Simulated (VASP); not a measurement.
# SrCaTi2O6 in VASP: single point with PBEsol

Aim: the single point of SrCaTi2O6 with PBEsol.

Everything below comes from runs of VASP 6.6.1. Logs are shortened: lines on timing, memory, paths and dates and some standing lists are left out, and cuts for length are marked.

## Step 1: The cell of the first run

The typed cell holds 40 atoms: a = 7.709 Å, b = 7.709 Å, c = 7.709 Å, α = 90.00°, β = 90.00°, γ = 90.00°.

## Step 2: Single point, PBEsol

Input file INCAR:

```
ALGO = Normal
EDIFF = 1E-7
ENCUT = 520
GGA = PS
ISIF = 2
ISMEAR = -1
ISYM = 0
LASPH = T
LCHARG = F
LREAL = Auto
LWAVE = F
NBANDS = 186
NELM = 80
PREC = Accurate
SIGMA = 0.05
```

Input file KPOINTS:

```
Automatic mesh
0
Gamma
  1 1 1
  0.25 0.25 0.25
```

Input file POSCAR:

```
SrCaTi2O6
1.0
    7.7085076392      0.0000000000      0.0000000000
    0.0000000000      7.7085076392      0.0000000000
    0.0000000000      0.0000000000      7.7085076392
Ca Sr Ti O
4 4 8 24
Direct
    0.0040130000      0.0151310000      0.0212290000
    0.0040280000      0.0213350000      0.5150360000
    0.0040110000      0.5213240000      0.0150340000
    0.0040240000      0.5151270000      0.5212340000
    0.5037440000      0.9939310000      0.9919870000
    0.5037460000      0.9920810000      0.4938310000
    0.5037570000      0.4920910000      0.9938200000
    0.5037700000      0.4939200000      0.4919770000
    0.2501880000      0.2557020000      0.2529520000
    0.2501780000      0.2530520000      0.7555970000
    0.2501880000      0.7530470000      0.2556170000
    0.2501800000      0.7556960000      0.7529650000
    0.7598450000      0.2564410000      0.2516200000
    0.7598390000      0.2517220000      0.7563420000
    0.7598500000      0.7517200000      0.2563370000
    0.7598510000      0.7564420000      0.7516110000
    0.2707420000      0.2150460000      0.9968900000
    0.2090390000      0.2794320000      0.4967340000
    0.2090280000      0.7794290000      0.9967310000
    0.2707280000      0.7150360000      0.4968920000
    0.7228170000      0.2271610000      0.9972590000
    0.7862430000      0.2698880000      0.4973720000
    0.7862430000      0.7698830000      0.9973650000
    0.7228280000      0.7271630000      0.4972490000
    0.9981590000      0.2742730000      0.2037830000
    0.9981610000      0.2038840000      0.7741710000
    0.9981600000      0.7038810000      0.2741710000
    0.9981640000      0.7742680000      0.7037830000
    0.4962570000      0.2251990000      0.2739550000
    0.4962620000      0.2740530000      0.7250980000
    0.4962560000      0.7740460000      0.2250980000
    0.4962590000      0.7251960000      0.7739290000
    0.2090430000      0.9968350000      0.2793320000
    0.2707340000      0.9969990000      0.7149370000
    0.2707390000      0.4969960000      0.2149480000
    0.2090290000      0.4968320000      0.7793330000
    0.7862500000      0.9974680000      0.2697770000
    0.7228210000      0.9973540000      0.7270600000
    0.7228230000      0.4973510000      0.2270570000
    0.7862460000      0.4974680000      0.7697850000
```

Potentials or basis: VASP PAW PBE potentials, release 64 (Ca_sv, Sr_sv, Ti_sv, O).

The run is started by

```
cat potpaw_PBE.64/Ca_sv/POTCAR potpaw_PBE.64/Sr_sv/POTCAR potpaw_PBE.64/Ti_sv/POTCAR potpaw_PBE.64/O/POTCAR > POTCAR
mpirun -np 1 vasp_std > vasp.out
```

OUTCAR:

```text
EDIFF = 1E-7
   ENCUT = 520
   GGA = PS
   ISIF = 2
   ISMEAR = -1
   ISYM = 0
   LASPH = T
   LREAL = Auto
   NELM = 80
   PREC = Accurate

 ion  position               nearest neighbor table
   1  0.004  0.015  0.021-  26 2.40  19 2.42  25 2.44  23 2.53  33 2.54  37 2.55   5 3.86   5 3.87

   2  0.004  0.021  0.515-  28 2.40  33 2.42  26 2.44  37 2.54  18 2.54  22 2.55   6 3.86   6 3.87

   3  0.004  0.521  0.015-  25 2.40  36 2.42  27 2.44  40 2.53  19 2.54  23 2.55   7 3.86   7 3.87

   4  0.004  0.515  0.521-  27 2.40  18 2.42  28 2.44  22 2.53  36 2.54  40 2.55   8 3.86   8 3.87

   5  0.504  0.994  0.992-  21 2.47  31 2.47  17 2.48  38 2.65  32 2.67  23 2.78  34 2.79  19 2.81
                            29 2.81  30 2.98  37 3.05  33 3.17  12 3.25  16 3.27  10 3.34  14 3.34
   6  0.504  0.992  0.494-  38 2.47  29 2.47  34 2.48  24 2.65  31 2.67  37 2.78  20 2.79  33 2.81
                            30 2.81  32 2.98  22 3.05  18 3.17  11 3.25  15 3.27  12 3.34  16 3.34
   7  0.504  0.492  0.994-  39 2.47  32 2.47  35 2.48  21 2.65  30 2.67  40 2.78  17 2.79  36 2.81
                            31 2.81  29 2.98  23 3.05  19 3.17  10 3.25  14 3.27   9 3.34  13 3.34
   8  0.504  0.494  0.492-  24 2.47  30 2.47  20 2.48  39 2.65  29 2.67  22 2.78  35 2.79  18 2.81
                            32 2.81  31 2.98  40 3.05  36 3.17   9 3.25  13 3.27  11 3.34  15 3.34
   9  0.250  0.256  0.253-  35 1.89  18 1.91  29 1.92  25 1.98  17 2.00  33 2.03   8 3.25   7 3.34
                             6 3.38   5 3.46
  10  0.250  0.253  0.756-  17 1.89  36 1.91  30 1.92  26 1.98  34 2.00  18 2.03   7 3.25   5 3.34
                             8 3.38   6 3.46
  11  0.250  0.753  0.256-  20 1.89  33 1.91  31 1.92  27 1.98  35 2.00  19 2.03   6 3.25   8 3.34
                             5 3.38   7 3.46
[... 17 lines left out ...]
  24  0.723  0.727  0.497-  15 1.89  16 1.99   8 2.47   6 2.65
  25  0.998  0.274  0.204-  13 1.88   9 1.98   3 2.40   1 2.44
  26  0.998  0.204  0.774-  14 1.88  10 1.98   1 2.40   2 2.44
  27  0.998  0.704  0.274-  15 1.88  11 1.98   4 2.40   3 2.44
  28  0.998  0.774  0.704-  16 1.88  12 1.98   2 2.40   4 2.44
  29  0.496  0.225  0.274-   9 1.92  13 2.05   6 2.47   8 2.67   5 2.81   7 2.98
  30  0.496  0.274  0.725-  10 1.92  14 2.05   8 2.47   7 2.67   6 2.81   5 2.98
  31  0.496  0.774  0.225-  11 1.92  15 2.05   5 2.47   6 2.67   7 2.81   8 2.98
  32  0.496  0.725  0.774-  12 1.92  16 2.05   7 2.47   5 2.67   8 2.81   6 2.98
  33  0.209  0.997  0.279-  11 1.91   9 2.03   2 2.42   1 2.54   6 2.81   5 3.17
  34  0.271  0.997  0.715-  12 1.89  10 2.00   6 2.48   5 2.79
  35  0.271  0.497  0.215-   9 1.89  11 2.00   7 2.48   8 2.79
  36  0.209  0.497  0.779-  10 1.91  12 2.03   3 2.42   4 2.54   7 2.81   8 3.17
  37  0.786  0.997  0.270-  15 1.91  13 2.01   2 2.54   1 2.55   6 2.78   5 3.05
  38  0.723  0.997  0.727-  16 1.89  14 1.99   6 2.47   5 2.65
  39  0.723  0.497  0.227-  13 1.89  15 1.99   7 2.47   8 2.65
  40  0.786  0.497  0.770-  14 1.91  16 2.01   3 2.53   4 2.55   7 2.78   8 3.05

IMPORTANT INFORMATION: All symmetrisations will be switched off!
NOSYMM: (Re-)initialisation of all symmetry stuff for point group C_1.

----------------------------------------------------------------------------------------

                                     Primitive cell

  volume of cell :     458.0479

  direct lattice vectors                    reciprocal lattice vectors
     7.708507639  0.000000000  0.000000000     0.129726796  0.000000000  0.000000000
     0.000000000  7.708507639  0.000000000     0.000000000  0.129726796  0.000000000
     0.000000000  0.000000000  7.708507639     0.000000000  0.000000000  0.129726796

  length of vectors
     7.708507639  7.708507639  7.708507639     0.129726796  0.129726796  0.129726796

  position of ions in fractional coordinates (direct lattice)
     0.004013000  0.015131000  0.021229000
     0.004028000  0.021335000  0.515036000
     0.004011000  0.521324000  0.015034000
     0.004024000  0.515127000  0.521234000
     0.503744000  0.993931000  0.991987000
     0.503746000  0.992081000  0.493831000
[... 32 lines left out ...]
     0.722823000  0.497351000  0.227057000
     0.786246000  0.497468000  0.769785000

  ion indices of the primitive-cell ions
   primitive index   ion index
                 1           1
                 2           2
                 3           3
                 4           4
                 5           5
                 6           6
[... 32 lines left out ...]
                39          39
                40          40

----------------------------------------------------------------------------------------

 KPOINTS: Automatic mesh

Automatic generation of k-mesh.
 Grid dimensions read from file:
 generate k-points for:    1    1    1

 Generating k-lattice:

  Cartesian coordinates                     Fractional coordinates (reciprocal lattice)
     0.129726796  0.000000000  0.000000000     1.000000000  0.000000000  0.000000000
     0.000000000  0.129726796  0.000000000     0.000000000  1.000000000  0.000000000
     0.000000000  0.000000000  0.129726796     0.000000000  0.000000000  1.000000000

  Length of vectors
     0.129726796  0.129726796  0.129726796

  Shift w.r.t. Gamma in fractional coordinates (k-lattice)
     0.250000000  0.250000000  0.250000000

 Subroutine IBZKPT returns following result:
 ===========================================

 Found      4 irreducible k-points:

 Following reciprocal coordinates:
            Coordinates               Weight
  0.250000  0.250000  0.250000      2.000000
 -0.250000  0.250000  0.250000      2.000000
 -0.250000 -0.250000  0.250000      2.000000
  0.250000 -0.250000  0.250000      2.000000
   k-points           NKPTS =      4   k-points in BZ     NKDIM =      4   number of bands    NBANDS=    186
   number of dos      NEDOS =    301   number of ions     NIONS =     40
   total plane-waves  NPLWV = 216000
   dimension x,y,z NGX =    60 NGY =   60 NGZ =   60
   dimension x,y,z NGXF=   120 NGYF=  120 NGZF=  120
   ions per type =               4   4   8  24
   NGX,Y,Z   is equivalent  to a cutoff of  12.94, 12.94, 12.94 a.u.
   NGXF,Y,Z  is equivalent  to a cutoff of  25.88, 25.88, 25.88 a.u.
 SYSTEM =  unknown system
   PREC   = accura    normal or accurate (medium, high low for compatibility)
   ISTART =      0    job   : 0-new  1-cont  2-samecut
   ICHARG =      2    charge: 1-file 2-atom 10-const
   ISPIN  =      1    spin polarized calculation?
   LNONCOLLINEAR =      F non collinear calculations
   LSORBIT =      F    spin-orbit coupling
   LASPH  =      T    aspherical Exc in radial PAW
   ENCUT  =  520.0 eV  38.22 Ry    6.18 a.u.  14.33 14.33 14.33*2*pi/ulx,y,z
   NELM   =     80;   NELMIN=  2; NELMDL= -5     # of ELM steps
   EDIFF  = 0.1E-06   stopping-criterion for ELM
   LREAL  =      T    real-space projection
   EDIFFG = 0.1E-05   stopping-criterion for IOM
   NSW    =      0    number of steps for IOM
   IBRION =     -1    ionic relax: 0-MD 1-quasi-New 2-CG
   NFREE  =      0    steps in history (QN), initial steepest desc. (CG)
   ISIF   =      2    stress and relaxation
   ISYM   =      0    0-nonsym 1-usesym 2-fastsym
   POTIM  = 0.5000    time-step for ionic-motion
   TEBEG  =    0.0;   TEEND  =   0.0 temperature during run
   PSTRESS=    0.0 pullay stress
   NELECT =     320.0000    total number of electrons
   NUPDOWN=      -1.0000    fix difference up-down
   EMIN   =  10.00;   EMAX   =-10.00  energy-range for DOS
   EFERMI =   0.00;   METHOD = LEGACY
   ISMEAR =    -1;   SIGMA  =   0.05  broadening in eV -4-tet -1-fermi 0-gaus
   EFERMI_NEDOS =   21; number of points for ismear=-14 and -15
   IALGO  =     38    algorithm
   IMIX   =      4    mixing-type and parameters
     AMIX     =   0.40;   BMIX     =  1.00
     AMIX_MAG =   1.60;   BMIX_MAG =  1.00
  volume/ion in A,a.u.               =      11.45        77.28
  Fermi-wavevector in a.u.,A,eV,Ry     =   1.452628  2.745070 28.710050  2.110129
  Thomas-Fermi vector in A             =   2.569988
   LORBIT       =      0    0 simple, 1 ext, 2 COOP (PROOUT), +10 PAW based schemes
   GGA     = PS    functional components
   LHFCALC =     F    Hartree Fock is set to
   AEXX    =    0.0000 exact exchange contribution
   IVDW    =     0    specifies the selected vdW correction
   LEPSILON=     F    determine dielectric tensor
   LRPA    =     F    only Hartree local field effects (RPA)
 non-spin polarized calculation
  energy-cutoff  :      520.00
  volume of cell :      458.05
 maximum number of plane-waves:     12341
 NGX is ok and might be reduce to    60
   NGX = 29   NGY = 29   NGZ = 29

 number of electron     319.9999966 magnetization

 Free energy of the ion-electron system (eV)
  ---------------------------------------------------
  ext. energy  EPLUGINS =         0.00000000
  ---------------------------------------------------
  free energy    TOTEN  =      -336.87932909 eV

  energy without entropy =     -336.87932909  energy(sigma->0) =     -336.87932909

 E-fermi :   5.1009     XC(G=0): -11.6015

 val. band max:        3.7564293678   @ k =  -0.2500   0.2500   0.2500
 cond. band min:       6.6560757366   @ k =  -0.2500   0.2500   0.2500
 fundamental gap:      2.8996463687
 Fermi energy:         5.1008991410

 k-point     1 :       0.2500    0.2500    0.2500
  band No.  band energies     occupation
      1     -51.9753      2.00000
      2     -51.9741      2.00000
      3     -51.9738      2.00000
      4     -51.9726      2.00000
      5     -51.9628      2.00000
      6     -51.9616      2.00000
[... 689 lines left out ...]
    171       7.6883      0.00000
    172       7.7180      0.00000
 [bands above 172 left out]

------------------------ aborting loop because EDIFF is reached ----------------------------------------

  FORCE on cell =-STRESS in cart. coord.  units (eV):
  Direction    XX          YY          ZZ          XY          YZ          ZX
  --------------------------------------------------------------------------------------
  -------------------------------------------------------------------------------------
  Total        1.3111201      2.6108389      2.6135931      0.0692338      1.1156552      0.0669007
  in kB        4.5860854      9.1322910      9.1419248      0.2421687      3.9023810      0.2340078
  external PRESSURE =       7.6201004 kB  Pullay stress =       0.0000000 kB

 VOLUME and BASIS-vectors are now :
 -----------------------------------------------------------------------------
  energy-cutoff  :      520.00
  volume of cell :      458.05
      direct lattice vectors                 reciprocal lattice vectors
     7.708507639  0.000000000  0.000000000     0.129726796  0.000000000  0.000000000
     0.000000000  7.708507639  0.000000000     0.000000000  0.129726796  0.000000000
     0.000000000  0.000000000  7.708507639     0.000000000  0.000000000  0.129726796

 POSITION                                       TOTAL-FORCE (eV/Angst)
 -----------------------------------------------------------------------------------
      0.03093      0.11664      0.16364        -0.009035     -0.021201     -0.013256
      0.03105      0.16446      3.97016        -0.009415     -0.013459     -0.021471
      0.03092      4.01863      0.11589        -0.008926     -0.013124     -0.021186
      0.03102      3.97086      4.01794        -0.009235     -0.021080     -0.013687
      3.88311      7.66172      7.64674        -0.014138      0.001441     -0.017429
      3.88313      7.64746      3.80670        -0.014182     -0.017282      0.001678
[... 32 lines left out ...]
      5.57189      3.83383      1.75027         0.043822      0.054427      0.001245
      6.06078      3.83474      5.93389         0.019314      0.033631      0.029392
 -----------------------------------------------------------------------------------
    total drift:                               -0.012428     -0.028444     -0.026264

  FREE ENERGIE OF THE ION-ELECTRON SYSTEM (eV)
  ---------------------------------------------------
  free  energy   TOTEN  =      -336.8793290942 eV

  energy  without entropy=     -336.8793290942  energy(sigma->0) =     -336.87932909
```

Wall time 21 min (1 thread of Intel Xeon Platinum 8259CL at 2.50GHz (Skylake/Cascade Lake), shared host); peak memory 0.63 GiB.

What came out:

* Free energy: -336.8793 eV
* Pressure: 0.8 GPa
* Largest force: 0.135 eV/Å
* Band gap on the k mesh: 2.90 eV

Forces on the atoms (eV/Å):
```
Ca  -0.009 -0.021 -0.013
Ca  -0.009 -0.013 -0.021
Ca  -0.009 -0.013 -0.021
Ca  -0.009 -0.021 -0.014
Sr  -0.014  0.001 -0.017
Sr  -0.014 -0.017  0.002
Sr  -0.015 -0.017  0.002
Sr  -0.015  0.002 -0.017
Ti  -0.076 -0.084 -0.053
Ti  -0.079 -0.052 -0.087
Ti  -0.080 -0.053 -0.088
Ti  -0.075 -0.083 -0.053
Ti  -0.096 -0.076 -0.050
Ti  -0.098 -0.052 -0.076
Ti  -0.098 -0.051 -0.076
Ti  -0.097 -0.076 -0.049
O   -0.006  0.041  0.045
O    0.030  0.002  0.039
O    0.030  0.002  0.039
O   -0.005  0.041  0.045
O    0.045  0.001  0.053
O    0.019  0.029  0.034
O    0.019  0.029  0.034
O    0.045  0.001  0.054
O    0.054  0.036  0.015
O    0.053  0.015  0.037
O    0.054  0.015  0.036
O    0.054  0.036  0.015
O    0.057  0.024 -0.005
O    0.056 -0.005  0.024
O    0.057 -0.005  0.024
O    0.056  0.024 -0.004
O    0.030  0.039  0.003
O   -0.006  0.043  0.041
O   -0.006  0.044  0.040
O    0.030  0.039  0.003
O    0.019  0.034  0.030
O    0.044  0.054  0.001
O    0.044  0.054  0.001
O    0.019  0.034  0.029
```

Levels at points of the mesh, in eV from the valence-band top:
```
           k point  band 158  band 159  band 160  band 161  band 162  band 163
(0.25, 0.25, 0.25)     -0.02     -0.02     -0.01      3.00      3.05      3.06
```

Caveat: the PAW data sets were made with another functional, which shifts forces and pressure a little; a shifted mesh leaves out Γ, where band edges can lie. A k mesh can miss the band edges.
